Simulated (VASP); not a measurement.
Input:

```yaml
crystal:
  lattice:
    - [0.00000, 2.26684, 2.26684]
    - [2.26684, 0.00000, 2.26684]
    - [2.26684, 2.26684, 0.00000]
  atoms:
    - { symbol: Ta, position: [0.00000, 0.00000, 0.00000] }
    - { symbol: C, position: [0.50000, 0.50000, 0.50000] }
```

These are SCAN meta-GGA, VASP's PBE PAW potentials (set 64) (plane waves; VASP) values and carry that method's errors. Run with 520 eV cut-off, 14×14×14 Γ-centred mesh, first-order Methfessel-Paxton smearing of 0.10 eV, potentials Ta_pv C.

Q: Give the stress tensor in GPa (positive for a compressed cell).

A: 
```
-17.86    0.00    0.00
  0.00  -17.86    0.00
  0.00    0.00  -17.86
```
The pressure is its mean diagonal, -17.86 GPa.

The compound is TaC in the rock salt structure. This cell is one point of a volume scan, at 1.06 of the reference volume. The electron count is odd and the run is not spin-polarised, which forces a metal.
